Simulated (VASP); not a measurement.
Calculation: r2SCAN meta-GGA, VASP's PBE PAW potentials (set 64) (plane waves; VASP).

VASP ran on this input.

### POSCAR
```
ZrO2
1.0
  1.7723605732   1.0232727105   2.9626425591
 -1.7723605732   1.0232727105   2.9626425591
  0.0000000000  -2.0465454209   2.9626425591
Zr O
1 2
Direct
  0.0000000000   0.0000000000   0.0000000000
  0.2488199421   0.2488199421   0.2488199421
  0.7511800579   0.7511800579   0.7511800579
```

### KPOINTS
```
kpoints
0
Gamma
  7 7 7
0 0 0
```

INCAR:
```
LWAVE = F
SIGMA = 0.05   ! width (eV)
ISMEAR = 0   ! Gaussian
IBRION = 2   ! conjugate gradients
SYSTEM = ZrO2
LCHARG = F
PREC = Accurate
LMIXTAU = T
LREAL = F
ENCUT = 520
EDIFF = 1E-6   ! SCF stop (eV)
EDIFFG = -0.02   ! ionic stop
LASPH = T   ! aspherical one-centre terms
METAGGA = R2SCAN
NELM = 100   ! most electronic steps
NSW = 60   ! most ionic steps
ISIF = 3   ! ions, shape and volume
LMAXMIX = 4
ALGO = Normal   ! blocked Davidson
```

POTCAR, in this order: Zr_sv O (PBE.64 set). Program: vasp_std.

Energy and stress use the plane-wave basis of the starting cell.

Predict the energy per atom (σ→0), volume per atom.

| Property | Result |
|---|---|
| energy per atom (σ→0) | -15.285 eV/atom |
| volume per atom | 11.01 Å³/atom |

### OSZICAR
```
...
   8 F= -.45854757E+02 E0= -.45854757E+02  d E =-.195441E-03
       N       E                     dE             d eps       ncg     rms          rms(c)
DAV:   1    -0.458548249659E+02   -0.68722E-04   -0.23570E-02  1408   0.133E+00    0.748E-02
DAV:   2    -0.458548032822E+02    0.21684E-04   -0.40440E-04  1768   0.182E-01    0.325E-02
DAV:   3    -0.458547897737E+02    0.13508E-04   -0.34353E-05  2000   0.648E-02    0.724E-03
DAV:   4    -0.458547922126E+02   -0.24389E-05   -0.11588E-05  1520   0.389E-02    0.609E-03
DAV:   5    -0.458547920688E+02    0.14376E-06   -0.63552E-06  1416   0.303E-02
   9 F= -.45854792E+02 E0= -.45854792E+02  d E =-.230594E-03
```

The structure was generated: ZrO2 was put into the CdCl2 type (R-3m), which need not be its known phase. This run relaxes it. It ends in space group Fm-3m. Symmetry was kept, so distortions that lower it aren't found. The start is the result of an earlier pass.
